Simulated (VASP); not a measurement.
A cell of Er (hcp) near equilibrium:

```
Er
1.0
    1.79147    -3.10292     0.00000
    1.79147     3.10292     0.00000
    0.00000     0.00000     5.53475
Er
2
Direct
  0.33333   0.66667   0.25000
  0.66667   0.33333   0.75000
```

The numbers are results of PBE GGA, VASP's PBE PAW potentials (set 64) (plane waves; VASP 6.6.1), not measurements.

The 4f electrons are frozen in the core of the lanthanide potential, so the 4f levels and their magnetism are missing.

```tsv
run	ΔE (meV/atom)	σxx	σyy	σzz	largest shear component, with its sign (GPa)	largest force (eV/Å)
as it is	0.0	0.10	0.10	0.21	0.00	0.000
after one change	0.7	0.10	0.10	0.22	0.00	0.107
```
Stress is in GPa, positive when the cell is compressed.

**Question.** What was changed between the two runs?
A) uniaxial strain of +3.0 % along y with the ions relaxed
B) isotropic strain of -2.0 %
C) atom 1 (Er) moved by -0.200 Å along x
D) atom 2 (Er) moved by 0.025 Å along z

**Answer.** D, atom 2 (Er) moved by 0.025 Å along z

The crystal is elemental Er in the hcp structure.
